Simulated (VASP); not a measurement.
```
Se
1.0
    2.18500    -3.78453     0.00000
    2.18500     3.78453     0.00000
    0.00000     0.00000     4.95000
Se
3
Cartesian
  0.49162   0.85152   3.30000
  3.38675   0.00000   0.00000
  0.49163  -0.85152   1.65000
```

The base run (VASP): PBE GGA, plane waves, VASP's PBE PAW potentials (set 64). Settings: 400 eV cut-off, 6×6×5 Γ-centred mesh, Gaussian smearing of 0.050 eV, potentials Se.

One setting is varied; ΔE counts from the most expensive setting. The base run took about 10 core-seconds. Times come from single runs on busy shared machines, so they are rough: good to a factor of about 2.

The pressure holds a Pulay error that falls with the cut-off, as the column shows.

```json
[
 {"setting": "ENCUT = 250", "cost over the base run": "within a factor of 2", "electronic steps": "12", "ΔE (meV/atom)": "1.7", "pressure (GPa)": "2.86"},
 {"setting": "ENCUT = 275", "cost over the base run": "within a factor of 2", "electronic steps": "12", "ΔE (meV/atom)": "1.1", "pressure (GPa)": "2.96"},
 {"setting": "base run", "cost over the base run": "reference", "electronic steps": "12", "ΔE (meV/atom)": "0.3", "pressure (GPa)": "2.97"},
 {"setting": "ENCUT = 425", "cost over the base run": "within a factor of 2", "electronic steps": "12", "ΔE (meV/atom)": "0.3", "pressure (GPa)": "2.97"},
 {"setting": "ENCUT = 450", "cost over the base run": "within a factor of 2", "electronic steps": "12", "ΔE (meV/atom)": "0.2", "pressure (GPa)": "2.98"},
 {"setting": "ENCUT = 575", "cost over the base run": "within a factor of 2", "electronic steps": "12", "ΔE (meV/atom)": "0.1", "pressure (GPa)": "2.99"},
 {"setting": "ENCUT = 675", "cost over the base run": "___", "electronic steps": "12", "ΔE (meV/atom)": "0.0", "pressure (GPa)": "2.99"},
 {"setting": "ENCUT = 725", "cost over the base run": "about 3 times", "electronic steps": "12", "ΔE (meV/atom)": "0.0", "pressure (GPa)": "2.99"}
]
```

Q: Some entries are withheld; supply them.

A: 
- ENCUT = 675, cost over the base run: about 2 times

Left out are runs that failed, have no time on record or changed the cell.

The compound is Se in the trig structure. The cell was not relaxed at this level.
